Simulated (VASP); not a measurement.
Method: LDA (Ceperley-Alder, Perdew-Zunger), VASP's LDA PAW potentials (set 64) (plane waves; VASP 6.6.1).

VASP ran on this input.

File POSCAR:
```
ZnSiP2
1.0
 -2.6563377024   2.6563377024   5.1809006525
  2.6563377024  -2.6563377024   5.1809006525
  2.6563377024   2.6563377024  -5.1809006525
Zn Si P
2 2 4
direct
  1.0000000000   1.0000000000   1.0000000000
  0.7500000000   0.2500000000   0.5000000000
  0.5000000000   0.5000000000   1.0000000000
  0.2500000000   0.7500000000   0.5000000000
  0.8750000000   0.8616137813   0.4866137813
  0.1383862187   0.6250000000   0.0133862187
  0.3750000000   0.3883862187   0.5133862187
  0.6116137813   0.1250000000   0.9866137813
```

**INCAR**
```
! general
SYSTEM   =  ZnSiP2
PREC     =  Accurate
ENCUT    =  400   ! plane-wave cut-off (eV)
LREAL    =  .FALSE.   ! projection in real space or not
LASPH    =  .TRUE.   ! aspherical one-centre terms

! electronic loop
EDIFF    =  1E-7   ! SCF stop (eV)
NELM     =  100
ALGO     =  Normal
LMAXMIX  =  4   ! l cut-off of mixed one-centre charges

! smearing
ISMEAR   =  -5   ! tetrahedra, Bloechl

! ions
ISIF     =  2

! output
LWAVE    =  .FALSE.
LCHARG   =  .TRUE.
LORBIT   =  11   ! lm-projected
NEDOS    =  601

! other
LEFG     =  .TRUE.
```

File KPOINTS:
```
Automatic mesh
0
Gamma
 7 7 7
0 0 0
```

POTCAR, in this order: Zn Si P (LDA.64 set). Program: vasp_std.

The run wrote:

File OSZICAR:
```
       N       E                     dE             d eps       ncg     rms          rms(c)
DAV:   1     0.283910899247E+03    0.28391E+03   -0.19983E+04  2480   0.144E+03
DAV:   2    -0.156351019268E+02   -0.29955E+03   -0.29243E+03  2699   0.325E+02
DAV:   3    -0.432382958236E+02   -0.27603E+02   -0.27449E+02  3020   0.105E+02
DAV:   4    -0.439925829896E+02   -0.75429E+00   -0.75248E+00  2957   0.179E+01
DAV:   5    -0.440124252792E+02   -0.19842E-01   -0.19838E-01  3217   0.282E+00    0.128E+01
DAV:   6    -0.425254484592E+02    0.14870E+01   -0.44176E+00  3379   0.582E+01    0.867E+00
DAV:   7    -0.424248061859E+02    0.10064E+00   -0.33809E+00  2824   0.124E+01    0.393E+00
DAV:   8    -0.423961080921E+02    0.28698E-01   -0.89135E-02  3477   0.198E+00    0.151E+00
DAV:   9    -0.423879359702E+02    0.81721E-02   -0.34308E-02  3520   0.243E+00    0.203E-01
DAV:  10    -0.423875341730E+02    0.40180E-03   -0.31494E-03  3920   0.850E-01    0.159E-01
DAV:  11    -0.423875414872E+02   -0.73142E-05   -0.57655E-04  2956   0.128E-01    0.650E-02
DAV:  12    -0.423875429791E+02   -0.14918E-05   -0.31188E-05  3423   0.459E-02    0.305E-02
DAV:  13    -0.423875454393E+02   -0.24602E-05   -0.50538E-05  3933   0.823E-02    0.133E-02
DAV:  14    -0.423875421775E+02    0.32617E-05   -0.17380E-05  3667   0.570E-02    0.797E-03
DAV:  15    -0.423875421565E+02    0.21021E-07   -0.14897E-06  3027   0.647E-03    0.422E-03
DAV:  16    -0.423875421869E+02   -0.30371E-07   -0.55118E-08  1954   0.222E-03
   1 F= -.42387542E+02 E0= -.42387542E+02  d E =0.000000E+00
```

File OUTCAR:
```
------------------------ aborting loop because EDIFF is reached ----------------------------------------
  FORCE on cell =-STRESS in cart. coord.  units (eV):
  Direction    XX          YY          ZZ          XY          YZ          ZX
  --------------------------------------------------------------------------------------
  Total       -0.1085839     -0.1085839      0.0842680      0.0000000      0.0000000      0.0000000
  in kB       -1.1897182     -1.1897182      0.9232969      0.0000000      0.0000000      0.0000000
  external PRESSURE =      -0.4853799 kB  Pullay stress =       0.0000000 kB
  volume of cell :      146.23
      direct lattice vectors                 reciprocal lattice vectors
    -2.656337702  2.656337702  5.180900653     0.000000000  0.188229079  0.096508317
     2.656337702 -2.656337702  5.180900653     0.188229079  0.000000000  0.096508317
     2.656337702  2.656337702 -5.180900653     0.188229079  0.188229079  0.000000000
 POSITION                                       TOTAL-FORCE (eV/Angst)
 -----------------------------------------------------------------------------------
      0.00000      0.00000      0.00000        -0.000000     -0.000000      0.000000
      0.00000      2.65634      2.59045        -0.000000     -0.000000      0.000000
      0.00000      0.00000      5.18090         0.000000     -0.000000     -0.000000
      2.65634      0.00000      2.59045        -0.000000     -0.000000     -0.000000
      1.25705      1.32817      6.47613         0.000146     -0.000000     -0.000000
      1.32817     -1.25705      3.88568         0.000000     -0.000146      0.000000
      1.39929      1.32817      1.29523        -0.000146     -0.000000      0.000000
      1.32817      3.91339     -1.29523         0.000000      0.000146     -0.000000
 -----------------------------------------------------------------------------------
    total drift:                                0.000007      0.000007      0.000009
  FREE ENERGIE OF THE ION-ELECTRON SYSTEM (eV)
  ---------------------------------------------------
  free  energy   TOTEN  =       -42.3875421869 eV

  energy  without entropy=      -42.3875421869  energy(sigma->0) =      -42.38754219

 total charge

# of ion       s       p       d       tot
------------------------------------------
    1        0.604   0.611   9.749  10.964
    2        0.604   0.611   9.749  10.964
    3        0.743   0.901   0.000   1.645
    4        0.743   0.901   0.000   1.645
    5        1.022   1.552   0.000   2.574
    6        1.022   1.552   0.000   2.574
    7        1.022   1.552   0.000   2.574
    8        1.022   1.552   0.000   2.574
--------------------------------------------------
tot          6.783   9.234  19.497  35.514

 Electric field gradients after diagonalization (V/A^2)
 (convention: |V_zz| > |V_xx| > |V_yy|)
----------------------------------------------------------------------
 ion       V_xx      V_yy      V_zz     asymmetry (V_yy - V_xx)/ V_zz
----------------------------------------------------------------------
   1      -5.362    -5.334    10.696       0.003
   2      -5.362    -5.334    10.696       0.003
   3       0.008     0.007    -0.015       0.020
   4       0.008     0.007    -0.015       0.020
   5      45.084     2.944   -48.028       0.877
   6      45.084     2.944   -48.028       0.877
   7      45.084     2.944   -48.028       0.877
   8      45.084     2.944   -48.028       0.877
```
(Selected blocks of OUTCAR.)

The compound is ZnSiP2 in the chalcopyrite structure. It was relaxed first.
